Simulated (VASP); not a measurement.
All values below come from exact exchange on PBE orbitals, VASP's PBE PAW potentials (set 64) (plane waves; VASP).

VASP ran on this input.

**INCAR**
```
SYSTEM=NaCl
PREC=Normal; ENCUT=500; LREAL=.FALSE.
LASPH=.TRUE.; ISYM=3
EDIFF=1E-8; NELM=1; ALGO=Eigenval
ISMEAR=0; SIGMA=0.01
GGA=PE; AGGAC=0.0; ALDAC=0.0
LHFCALC=.TRUE.; AEXX=1.0; PRECFOCK=Normal
LWAVE=.FALSE.; LCHARG=.FALSE.
```

**POSCAR**
```
NaCl
1
    0.0000000000     2.8571100000     2.8571100000
    2.8571100000     0.0000000000     2.8571100000
    2.8571100000     2.8571100000     0.0000000000
Na Cl
1 1
Direct
  0.0000000000   0.0000000000   0.0000000000
  0.5000000000   0.5000000000   0.5000000000
```

### KPOINTS
```
K-points
0
G
  4 4 4
```

POTCAR, in this order: Na_sv_GW Cl_GW (PBE.64 set). Program: vasp_std. Read from the step before: WAVECAR.

The resulting files:

File OSZICAR:
```
       N       E                     dE             d eps       ncg     rms          rms(c)
EIG:   1    -0.142917952738E+02   -0.14292E+02    0.00000E+00     0   0.000E+00
   1 F= -.14291795E+02 E0= -.14291795E+02  d E =-.614142E-16
```

OUTCAR:
```
------------------------ aborting loop because EDIFF is reached ----------------------------------------
  volume of cell :       46.65
      direct lattice vectors                 reciprocal lattice vectors
     0.000000000  2.857110000  2.857110000    -0.175002013  0.175002013  0.175002013
     2.857110000  0.000000000  2.857110000     0.175002013 -0.175002013  0.175002013
     2.857110000  2.857110000  0.000000000     0.175002013  0.175002013 -0.175002013
  FREE ENERGIE OF THE ION-ELECTRON SYSTEM (eV)
  ---------------------------------------------------
  free  energy   TOTEN  =       -14.2917952738 eV

  energy  without entropy=      -14.2917952738  energy(sigma->0) =      -14.29179527

  exchange ACFDT corr.  =        -0.00000000  see jH, gK, PRB 81, 115126
```
(Selected blocks of OUTCAR.)

This step gives the total energy with exact exchange only; it holds no correlation energy.

The compound is NaCl in the rock salt structure. This cell is one point of a volume scan, at 1.04 of the reference volume. The k-mesh is coarse (spacing up to 0.48 per Å, 2π included), so the numbers may not be converged in it.
